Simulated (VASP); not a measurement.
# Zr2ZnN2 (P6/mmm) in VASP: notebook, part 2 of 2

VASP 6.6.1. The steps go on from the part before.

## Step 3: Relaxation of cell and atoms, PBE

This run uses another cell than the first one, of 14.51 Å³/atom, 0.873 times its volume.

INCAR

```
PREC = Normal ; ENCUT = 520
EDIFF = 1E-4 ; ISMEAR = 0
SIGMA = 0.15 ; LREAL = False
LASPH = True ; NELM = 60
ALGO = Fast ; ISIF = 3
LWAVE = False ; LCHARG = False
GGA = PE ; IBRION = 2
NSW = 24 ; EDIFFG = -0.08
```

KPOINTS

```
regular mesh
0
Gamma
  4 4 3
```

POSCAR

```
Zr2ZnN2
1.0
    3.6892224000      0.0000000000      0.0000000000
    0.0000000000      3.6892224000      0.0000000000
    0.0000000000      0.0000000000      5.3319966100
Zr Zn N
2 1 2
Direct
    0.5000000000      0.5000000000      0.0000000000
    0.5000000000      0.5000000000      0.5000000000
    0.0000000000      0.0000000000      0.5000000000
    0.0000000000      0.0000000000      0.8080909100
    0.0000000000      0.0000000000      0.1919090900
```

Potentials or basis: VASP PAW PBE potentials, release 64 (Zr_sv, Zn, N).

Launch:

```console
$ cat potpaw_PBE.64/Zr_sv/POTCAR potpaw_PBE.64/Zn/POTCAR potpaw_PBE.64/N/POTCAR > POTCAR
$ mpirun -np 1 vasp_std > vasp.out
```

OUTCAR:

```text
PREC = Normal
   ENCUT = 520
   EDIFF = 1E-4
   ISMEAR = 0
   LREAL = False
   LASPH = True
   NELM = 60
   ISIF = 3
   GGA = PE
   IBRION = 2
   NSW = 24
   EDIFFG = -0.08

 ion  position               nearest neighbor table
   1  0.500  0.500  0.000-   2 2.67   2 2.67   5 2.80   4 2.80   4 2.80   5 2.80   4 2.80   5 2.80
                             4 2.80   5 2.80
   2  0.500  0.500  0.500-   3 2.61   3 2.61   3 2.61   3 2.61   1 2.67   1 2.67
   3  0.000  0.000  0.500-   4 1.64   5 1.64   2 2.61   2 2.61   2 2.61   2 2.61
   4  0.000  0.000  0.808-   3 1.64   1 2.80   1 2.80   1 2.80   1 2.80
   5  0.000  0.000  0.192-   3 1.64   1 2.80   1 2.80   1 2.80   1 2.80

  LATTYP: Found a simple tetragonal cell.
 ALAT       =     3.6892224000
 C/A-ratio  =     1.4452900996

  Lattice vectors:

 A1 = (   3.6892224000,   0.0000000000,   0.0000000000)
 A2 = (   0.0000000000,   3.6892224000,   0.0000000000)
 A3 = (   0.0000000000,   0.0000000000,   5.3319966100)

Analysis of symmetry for initial positions (statically):
=====================================================================
 Subroutine PRICEL returns:
 Original cell was already a primitive cell.

 Routine SETGRP: Setting up the symmetry group for a
 simple tetragonal supercell.

 Subroutine GETGRP returns: Found 16 space group operations
 (whereof 16 operations were pure point group operations)
 out of a pool of 16 trial point group operations.

The static configuration has the point symmetry D_4h.

Analysis of symmetry for dynamics (positions and initial velocities):
=====================================================================
 Subroutine PRICEL returns:
 Original cell was already a primitive cell.

 Routine SETGRP: Setting up the symmetry group for a
 simple tetragonal supercell.

 Subroutine GETGRP returns: Found 16 space group operations
 (whereof 16 operations were pure point group operations)
 out of a pool of 16 trial point group operations.

The dynamic configuration has the point symmetry D_4h.

 Subroutine INISYM returns: Found 16 space group operations
 (whereof 16 operations are pure point group operations),
 and found     1 'primitive' translations

----------------------------------------------------------------------------------------

                                     Primitive cell

  volume of cell :      72.5704

  direct lattice vectors                    reciprocal lattice vectors
     3.689222400  0.000000000  0.000000000     0.271059831  0.000000000  0.000000000
     0.000000000  3.689222400  0.000000000     0.000000000  0.271059831  0.000000000
     0.000000000  0.000000000  5.331996610     0.000000000  0.000000000  0.187547006

  length of vectors
     3.689222400  3.689222400  5.331996610     0.271059831  0.271059831  0.187547006

  position of ions in fractional coordinates (direct lattice)
     0.500000000  0.500000000  0.000000000
     0.500000000  0.500000000  0.500000000
     0.000000000  0.000000000  0.500000000
     0.000000000  0.000000000  0.808090910
[... 84 lines left out ...]
   EFERMI_NEDOS =   21; number of points for ismear=-14 and -15
   IALGO  =     68    algorithm
   IMIX   =      4    mixing-type and parameters
     AMIX     =   0.40;   BMIX     =  1.00
     AMIX_MAG =   1.60;   BMIX_MAG =  1.00
  volume/ion in A,a.u.               =      14.51        97.95
  Fermi-wavevector in a.u.,A,eV,Ry     =   1.406288  2.657499 26.907505  1.977646
  Thomas-Fermi vector in A             =   2.528663
   LORBIT       =      0    0 simple, 1 ext, 2 COOP (PROOUT), +10 PAW based schemes
   GGA     = PE    functional components
   LHFCALC =     F    Hartree Fock is set to
   AEXX    =    0.0000 exact exchange contribution
   IVDW    =     0    specifies the selected vdW correction
   LEPSILON=     F    determine dielectric tensor
   LRPA    =     F    only Hartree local field effects (RPA)
 conjugate gradient relaxation of ions
 non-spin polarized calculation
 RMM-DIIS sequential band-by-band and
 Gauss-broadening in eV      SIGMA  =   0.15
  energy-cutoff  :      520.00
  volume of cell :       72.57
 maximum number of plane-waves:      1966
   NGX = 13   NGY = 13   NGZ = 19

--------------------------------------- Ionic step        1  -------------------------------------------

 number of electron      45.9999996 magnetization

 Free energy of the ion-electron system (eV)
  ---------------------------------------------------
  ext. energy  EPLUGINS =         0.00000000
  ---------------------------------------------------
  free energy    TOTEN  =       -27.85391170 eV

  energy without entropy =      -27.77791373  energy(sigma->0) =      -27.81591271

------------------------ aborting loop because EDIFF is reached ----------------------------------------

  FORCE on cell =-STRESS in cart. coord.  units (eV):
  Direction    XX          YY          ZZ          XY          YZ          ZX
  --------------------------------------------------------------------------------------
  -------------------------------------------------------------------------------------
  Total       -4.5416071     -4.5416071     36.8110829      0.0000000     -0.0000000      0.0000000
  in kB     -100.2675974   -100.2675974    812.6988360      0.0000000     -0.0000000      0.0000000
  external PRESSURE =     204.0545470 kB  Pullay stress =       0.0000000 kB
[... 26 lines left out ...]
--------------------------------------- Ionic step        2  -------------------------------------------

 number of electron      45.9999885 magnetization

------------------------ aborting loop EDIFF was not reached (unconverged)  ----------------------------

  FORCE on cell =-STRESS in cart. coord.  units (eV):
  Direction    XX          YY          ZZ          XY          YZ          ZX
  --------------------------------------------------------------------------------------
  -------------------------------------------------------------------------------------
  Total       -5.7644998     -5.7644998    -13.6822061      0.0000000      0.0000000      0.0000000
  in kB     -102.7160989   -102.7160989   -243.7996147      0.0000000      0.0000000      0.0000000
  external PRESSURE =    -149.7439375 kB  Pullay stress =       0.0000000 kB
[... 26 lines left out ...]
--------------------------------------- Ionic step        3  -------------------------------------------

 number of electron      46.0000061 magnetization

------------------------ aborting loop EDIFF was not reached (unconverged)  ----------------------------

  FORCE on cell =-STRESS in cart. coord.  units (eV):
  Direction    XX          YY          ZZ          XY          YZ          ZX
  --------------------------------------------------------------------------------------
  -------------------------------------------------------------------------------------
  Total       -6.7791799     -6.7791799     -0.9688008      0.0000000      0.0000000      0.0000000
  in kB     -133.6176977   -133.6176977    -19.0950718      0.0000000      0.0000000      0.0000000
  external PRESSURE =     -95.4434891 kB  Pullay stress =       0.0000000 kB
[... 20 lines left out ...]
  FREE ENERGIE OF THE ION-ELECTRON SYSTEM (eV)
  ---------------------------------------------------
  free  energy   TOTEN  =       -30.4157885224 eV

  energy  without entropy=      -30.3718677052  energy(sigma->0) =      -30.39382811

[... ionic steps 4 to 16 ...]

--------------------------------------- Ionic step       17  -------------------------------------------

 number of electron      46.0000141 magnetization

------------------------ aborting loop because EDIFF is reached ----------------------------------------
[... 73 lines left out ...]
--------------------------------------- Ionic step       19  -------------------------------------------

 number of electron      46.0000143 magnetization

 Free energy of the ion-electron system (eV)
  ---------------------------------------------------
  ext. energy  EPLUGINS =         0.00000000
  ---------------------------------------------------
  free energy    TOTEN  =       -30.98791960 eV

  energy without entropy =      -30.94199396  energy(sigma->0) =      -30.96495678

 E-fermi :   7.7956     XC(G=0): -11.5424

 val. band max:        7.7949804551   @ k =   0.5000   0.0000   0.0000
 cond. band min:       7.8440123205   @ k =   0.2500   0.2500   0.3333
 fundamental gap:      0.0490318653
 Fermi energy:         7.7955943543

 k-point     1 :       0.0000    0.0000    0.0000
  band No.  band energies     occupation
      1     -41.9086      2.00000
      2     -41.3021      2.00000
      3     -20.0013      2.00000
      4     -19.7809      2.00000
      5     -19.7809      2.00000
      6     -19.3689      2.00000
[... 381 lines left out ...]
  FREE ENERGIE OF THE ION-ELECTRON SYSTEM (eV)
  ---------------------------------------------------
  free  energy   TOTEN  =       -30.9879195979 eV

  energy  without entropy=      -30.9419939558  energy(sigma->0) =      -30.96495678

 reached required accuracy - stopping structural energy minimisation
```

OSZICAR:

```text
N       E                     dE             d eps       ncg     rms          rms(c)
DAV:   1     0.502177435453E+03    0.50218E+03   -0.23940E+04   648   0.197E+03
DAV:   2     0.267693497369E+02   -0.47541E+03   -0.46524E+03   687   0.516E+02
DAV:   3    -0.289524351014E+02   -0.55722E+02   -0.53651E+02   998   0.159E+02
DAV:   4    -0.334676729387E+02   -0.45152E+01   -0.42808E+01  1000   0.341E+01
[... 298 lines left out ...]
  18 F= -.30987167E+02 E0= -.30964195E+02  d E =-.556227E-03
       N       E                     dE             d eps       ncg     rms          rms(c)
DAV:   1    -0.309878065398E+02   -0.66271E-03   -0.14072E-01   648   0.214E+00    0.141E-01
RMM:   2    -0.309879080323E+02   -0.10149E-03   -0.32405E-03   622   0.361E-01    0.819E-02
RMM:   3    -0.309879195979E+02   -0.11566E-04   -0.67216E-04   588   0.141E-01
  19 F= -.30987920E+02 E0= -.30964957E+02  d E =-.130896E-02
```

Run time: 3.2 min. Hardware: 1 thread of AMD EPYC 9R14 (Zen 4), shared host; peak memory 0.14 GiB.

Results:

```yaml
Free_energy: -30.9879 eV
Relaxed_volume: 14.55 Å³/atom
Relaxed_cell: a = 3.434 Å, b = 3.434 Å, c = 6.170 Å, α = 90.00°, β = 90.00°, γ = 90.00°
Space_group_after_relaxing_to_0.05_Å: P4/mmm (No. 123)
Energy_gained_by_relaxing: 626.8 meV/atom
Ionic_steps: 19
Pressure_after_relaxing: 0.2 GPa
Largest_force_after_relaxing: 0.050 eV/Å
Band_gap_on_the_k_mesh: none (metal or under the smearing width)
```

Forces in eV/Å, atoms in the order of the input:
```
Zr   0.000  0.000  0.000
Zr   0.000  0.000  0.000
Zn   0.000  0.000  0.000
N    0.000  0.000 -0.050
N    0.000  0.000  0.050
```

Step by step:
```tsv
step	energy change (eV)	largest force (eV/Å)	pressure (GPa)	volume (Å³)
1	0.0000	4.1939	20.41	72.57
2	-1.5131	0.9600	-14.97	89.92
3	-2.5619	0.4758	-9.54	81.29
4	-2.9574	0.6993	1.29	72.41
5	-2.9908	0.6788	-0.80	73.56
6	-2.9915	0.6764	-1.41	73.85
7	-3.0407	0.7322	0.82	72.57
8	-3.0585	0.6906	3.32	71.25
9	-3.0822	0.5586	3.21	71.33
10	-3.1089	0.2426	2.84	71.47
11	-3.0672	0.8892	3.59	71.73
12	-3.1123	0.1048	2.62	71.51
13	-3.1288	0.1254	1.45	72.23
14	-3.1325	0.1390	0.06	72.90
15	-3.1327	0.1433	0.02	72.85
16	-3.1319	0.1360	0.51	72.54
17	-3.1327	0.1339	-0.04	72.79
18	-3.1333	0.0963	0.27	72.78
19	-3.1340	0.0502	0.23	72.75
```

Final structure:
```cif
data_structure
_symmetry_space_group_name_H-M 'P 1'
_symmetry_Int_Tables_number 1
_cell_length_a 3.4337
_cell_length_b 3.4337
_cell_length_c 6.1701
_cell_angle_alpha 90.000
_cell_angle_beta 90.000
_cell_angle_gamma 90.000
_cell_volume 72.75
loop_
_atom_site_label
_atom_site_type_symbol
_atom_site_fract_x
_atom_site_fract_y
_atom_site_fract_z
_atom_site_occupancy
Zr1 Zr 0.50000 0.50000 0.00000 1
Zr2 Zr 0.50000 0.50000 0.50000 1
Zn1 Zn 0.00000 0.00000 0.50000 1
N1 N 0.00000 0.00000 0.80918 1
N2 N 0.00000 0.00000 0.19082 1
```

Caveat: the k mesh is coarse (spacing up to 0.43 Å⁻¹), so the values aren't converged; the relaxation stopped at a loose force limit of 0.08 eV/Å, so its end isn't a converged minimum.

## Step 4: Relaxation of cell and atoms, PBE

This run uses another cell than the first one, of 13.55 Å³/atom, 0.816 times its volume.

INCAR is that of step 3.

KPOINTS

```
regular mesh
0
Gamma
  3 3 4
```

POSCAR

```
Zr2ZnN2
1.0
    3.6146168500     -2.8265145300      0.0000000000
    3.6146168500      2.8265145300      0.0000000000
   -0.7976740000      0.0000000000      3.3164891400
Zr Zn N
2 1 2
Direct
    0.0000000000      0.5000000000      0.0000000000
    0.5000000000      0.0000000000      0.0000000000
    0.0000000000      0.0000000000      0.5000000000
    0.0000000000      0.5000000000      0.5000000000
    0.5000000000      0.0000000000      0.5000000000
```

Launch:

```console
$ cat potpaw_PBE.64/Zr_sv/POTCAR potpaw_PBE.64/Zn/POTCAR potpaw_PBE.64/N/POTCAR > POTCAR
$ mpirun -np 1 vasp_std > vasp.out
```

It took 4.4 min on 1 thread of AMD EPYC 9R14 (Zen 4), shared host; peak memory 0.14 GiB.

Results (log left out):

```
Free energy                            : -34.1962 eV
Relaxed volume                         : 16.59 Å³/atom
Relaxed cell                           : a = 4.470 Å, b = 4.470 Å, c = 4.159 Å, α = 92.63°, β = 92.63°, γ = 89.96°
Space group after relaxing (to 0.05 Å) : C2/m (No. 12)
Energy gained by relaxing              : 1882.6 meV/atom
Ionic steps                            : 18
Pressure after relaxing                : 0.0 GPa
Band gap on the k mesh                 : none (metal or under the smearing width)
```

Stress tensor (GPa, compression positive):
```
 0.03  0.00  0.56
 0.00 -0.35  0.00
 0.56  0.00  0.22
```

Step by step:
```tsv
step	energy change (eV)	largest force (eV/Å)	pressure (GPa)	volume (Å³)
1	0.0000	0.0000	90.39	67.77
2	40.6322	0.0000	-7.14	157.60
3	2.4391	0.0000	-29.41	137.09
4	-4.5256	0.0000	-24.48	111.09
5	-8.4536	0.0000	-0.47	88.42
6	-8.4552	0.0000	0.92	87.83
7	-9.0436	0.0000	-2.07	89.03
8	-9.2448	0.0000	-3.75	89.57
9	-9.2743	0.0000	-4.22	89.67
10	-9.3368	0.0000	2.99	83.71
11	-9.3462	0.0000	1.40	85.20
12	-9.4012	0.0000	0.41	82.92
13	-9.4022	0.0000	0.36	82.55
14	-9.4078	0.0000	0.13	82.91
15	-9.4075	0.0000	-1.65	83.99
16	-9.4107	0.0000	-1.44	83.51
17	-9.4100	0.0000	-0.79	83.18
18	-9.4132	0.0000	-0.03	82.93
```

Final structure:
```
Zr Zn N
1.0
     3.15792   -3.15959    0.16043
     3.15792    3.15959    0.16043
    -0.48034    0.00000    4.13114
Zr Zn N
2 1 2
Direct
  0.00000 0.50000 0.00000
  0.50000 0.00000 0.00000
  0.00000 0.00000 0.50000
  0.00000 0.50000 0.50000
  0.50000 0.00000 0.50000
```

Levels at points of the mesh, in eV from the Fermi level:
```tsv
k point	band 21	band 22	band 23	band 24	band 25	band 26
(0.00, 0.00, 0.00)	-0.88	-0.42	-0.41	-0.07	1.04	1.11
(0.00, 0.00, 0.50)	-1.73	-1.52	-1.43	-0.75	0.13	4.34
```

Caveat: the k mesh is coarse (spacing up to 0.48 Å⁻¹), so the values aren't converged; the volume moved by over 15 % at a fixed basis, so the end points are rough; the relaxation stopped at a loose force limit of 0.08 eV/Å, so its end isn't a converged minimum.
